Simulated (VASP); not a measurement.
These are PBE GGA, VASP's PBE PAW potentials (set 64) (plane waves; VASP 6.6.1) values and carry that method's errors.

The input files of a VASP run:

### POSCAR
```
FeB
1
    1.4472008389    -3.7638882164    -0.0000000000
    1.4472008389     3.7638882164     0.0000000000
    0.0000000000    -0.0000000000     2.9461470927
Fe B
2 2
Direct
  0.8569720095   0.1430279905   0.7500000000
  0.1430279905   0.8569720095   0.2500000000
  0.5692703643   0.4307296357   0.7500000000
  0.4307296357   0.5692703643   0.2500000000
```

**KPOINTS**
```
kpoints
0
gamma
12 12 10
0 0 0
```

### INCAR
```
ALGO=Normal
EDIFF=1E-6
ENCUT=520
GGA=PE
ISIF=2
ISMEAR=0
ISPIN=2
LASPH=T
LCHARG=F
LMAXMIX=4
LORBIT=11
LREAL=F
LWAVE=F
NELM=100
PREC=Accurate
SIGMA=0.05
SYSTEM=FeB
```

POTCAR, in this order: Fe B (PBE.64 set). Program: vasp_std. The INCAR's MAGMOM line is left out here: it starts the two Fe atoms with opposite moments (1.5 and -1.5 μB) and the B atoms with none.

What VASP printed:

### OUTCAR
```
 ion  position               nearest neighbor table
   1  0.857  0.143  0.750-   4 2.14   4 2.14   4 2.14   4 2.14   3 2.16   3 2.16   3 2.17   2 2.61
                             2 2.61   2 2.62   2 2.62   2 2.62   2 2.62
   2  0.143  0.857  0.250-   3 2.14   3 2.14   3 2.14   3 2.14   4 2.16   4 2.16   4 2.17   1 2.61
                             1 2.61   1 2.62   1 2.62   1 2.62   1 2.62
   3  0.569  0.431  0.750-   4 1.80   4 1.80   2 2.14   2 2.14   2 2.14   2 2.14   1 2.16   1 2.16
                             1 2.17
   4  0.431  0.569  0.250-   3 1.80   3 1.80   1 2.14   1 2.14   1 2.14   1 2.14   2 2.16   2 2.16
                             2 2.17
  LATTYP: Found a base centered orthorhombic cell.
 ALAT       =     2.8944016778
 B/A-ratio  =     2.6008057177
 C/A-ratio  =     1.0178777587
 Subroutine PRICEL returns:
 Original cell was already a primitive cell.
 Subroutine GETGRP returns: Found  8 space group operations
The static configuration has the point symmetry C_2h.
 The point group associated with its full space group is D_2h.
The dynamic configuration has the point symmetry C_2h.
The overall configuration has the point symmetry C_2h.
 Subroutine INISYM returns: Found  8 space group operations
 Subroutine IBZKPT returns following result:
 Found    258 irreducible k-points:

 Following reciprocal coordinates:
            Coordinates               Weight
  0.000000  0.000000  0.000000      1.000000
  0.083333  0.000000  0.000000      4.000000
  0.166667 -0.000000  0.000000      4.000000
  0.250000  0.000000  0.000000      4.000000
  0.333333 -0.000000  0.000000      4.000000
  0.416667  0.000000  0.000000      4.000000
  0.500000  0.000000  0.000000      2.000000
  0.083333  0.083333  0.000000      2.000000
  0.166667  0.083333  0.000000      4.000000
  0.250000  0.083333  0.000000      4.000000
  0.333333  0.083333  0.000000      4.000000
  0.416667  0.083333  0.000000      4.000000
  0.500000  0.083333  0.000000      4.000000
 -0.416667  0.083333  0.000000      4.000000
 -0.333333  0.083333  0.000000      4.000000
 -0.250000  0.083333  0.000000      4.000000
 -0.166667  0.083333  0.000000      4.000000
 -0.083333  0.083333  0.000000      2.000000
  0.166667  0.166667  0.000000      2.000000
  0.250000  0.166667  0.000000      4.000000
  0.333333  0.166667  0.000000      4.000000
  0.416667  0.166667  0.000000      4.000000
  0.500000  0.166667  0.000000      4.000000
 -0.416667  0.166667  0.000000      4.000000
 -0.333333  0.166667  0.000000      4.000000
 -0.250000  0.166667  0.000000      4.000000
 -0.166667  0.166667  0.000000      2.000000
  0.250000  0.250000  0.000000      2.000000
  0.333333  0.250000  0.000000      4.000000
  0.416667  0.250000  0.000000      4.000000
  0.500000  0.250000  0.000000      4.000000
 -0.416667  0.250000  0.000000      4.000000
 -0.333333  0.250000  0.000000      4.000000
 -0.250000  0.250000  0.000000      2.000000
  0.333333  0.333333  0.000000      2.000000
  0.416667  0.333333  0.000000      4.000000
  0.500000  0.333333  0.000000      4.000000
 -0.416667  0.333333  0.000000      4.000000
 -0.333333  0.333333  0.000000      2.000000
  0.416667  0.416667  0.000000      2.000000
   k-points           NKPTS =    258   k-points in BZ     NKDIM =    258   number of bands    NBANDS=     15
   number of dos      NEDOS =    301   number of ions     NIONS =      4
   total plane-waves  NPLWV =  21600
   dimension x,y,z NGX =    30 NGY =   30 NGZ =   24
   dimension x,y,z NGXF=    60 NGYF=   60 NGZF=   48
   ions per type =               2   2
   PREC   = accura    normal or accurate (medium, high low for compatibility)
   ISTART =      0    job   : 0-new  1-cont  2-samecut
   ICHARG =      2    charge: 1-file 2-atom 10-const
...
```

### OSZICAR
```
       N       E                     dE             d eps       ncg     rms          rms(c)
DAV:   1     0.126020786594E+03    0.12602E+03   -0.99202E+03 15504   0.172E+03
DAV:   2    -0.280120610537E+02   -0.15403E+03   -0.15017E+03 15487   0.344E+02
DAV:   3    -0.381111849439E+02   -0.10099E+02   -0.99039E+01 20969   0.100E+02
DAV:   4    -0.385033994383E+02   -0.39221E+00   -0.38849E+00 20009   0.176E+01
DAV:   5    -0.385120941120E+02   -0.86947E-02   -0.86924E-02 21760   0.224E+00    0.281E+01
DAV:   6    -0.373019895235E+02    0.12101E+01   -0.12178E+02 22651   0.178E+02    0.221E+01
DAV:   7    -0.313538108894E+02    0.59482E+01   -0.42691E+01 20797   0.114E+02    0.599E+00
DAV:   8    -0.313500684847E+02    0.37424E-02   -0.15085E+00 18722   0.134E+01    0.276E+00
DAV:   9    -0.313136361162E+02    0.36432E-01   -0.12678E-01 24130   0.528E+00    0.104E+00
DAV:  10    -0.313088287083E+02    0.48074E-02   -0.21055E-02 24915   0.224E+00    0.235E-01
DAV:  11    -0.313087239117E+02    0.10480E-03   -0.22822E-03 22963   0.663E-01    0.624E-02
DAV:  12    -0.313087207331E+02    0.31786E-05   -0.94688E-05 21331   0.120E-01    0.392E-02
DAV:  13    -0.313087138129E+02    0.69203E-05   -0.21148E-05 22481   0.449E-02    0.103E-02
DAV:  14    -0.313087127594E+02    0.10534E-05   -0.13964E-06  9768   0.164E-02    0.354E-03
DAV:  15    -0.313087123835E+02    0.37595E-06   -0.33267E-07  8209   0.957E-03
   1 F= -.31308712E+02 E0= -.31306139E+02  d E =-.514757E-02  mag=    -0.0000
```

File OUTCAR:
```
------------------------ aborting loop because EDIFF is reached ----------------------------------------
  FORCE on cell =-STRESS in cart. coord.  units (eV):
  Direction    XX          YY          ZZ          XY          YZ          ZX
  --------------------------------------------------------------------------------------
  Total       -0.1310195     -0.7969590     -0.0517682      0.0000000      0.0000000      0.0000000
  in kB       -6.5402849    -39.7829182     -2.5841860      0.0000000      0.0000000      0.0000000
  external PRESSURE =     -16.3024630 kB  Pullay stress =       0.0000000 kB
  volume of cell :       32.10
      direct lattice vectors                 reciprocal lattice vectors
     1.447200839 -3.763888216  0.000000000     0.345494548 -0.132841352  0.000000000
     1.447200839  3.763888216  0.000000000     0.345494548  0.132841352  0.000000000
     0.000000000  0.000000000  2.946147093     0.000000000  0.000000000  0.339426366
  FREE ENERGIE OF THE ION-ELECTRON SYSTEM (eV)
  ---------------------------------------------------
  free  energy   TOTEN  =       -31.3087123835 eV

  energy  without entropy=      -31.3035648094  energy(sigma->0) =      -31.30613860

 total charge

# of ion       s       p       d       tot
------------------------------------------
    1        0.444   0.687   6.472   7.603
    2        0.444   0.687   6.472   7.603
    3        0.688   1.233   0.000   1.921
    4        0.688   1.233   0.000   1.921
--------------------------------------------------
tot          2.263   3.840  12.944  19.047

 magnetization (x)

# of ion       s       p       d       tot
------------------------------------------
    1        0.014   0.017   1.177   1.208
    2       -0.014  -0.017  -1.177  -1.208
    3        0.001  -0.002   0.000  -0.001
    4       -0.001   0.002   0.000   0.001
--------------------------------------------------
tot          0.000   0.000   0.000   0.000
```
(Selected blocks of OUTCAR.)

The antiferromagnetic order was set at the start. No other order is compared here, so it needn't be the ground state.

The structure comes from a computed database's FeB entry (Cmcm); how it stands against other phases isn't given here. It was relaxed first, but isn't free of stress in this magnetic order.
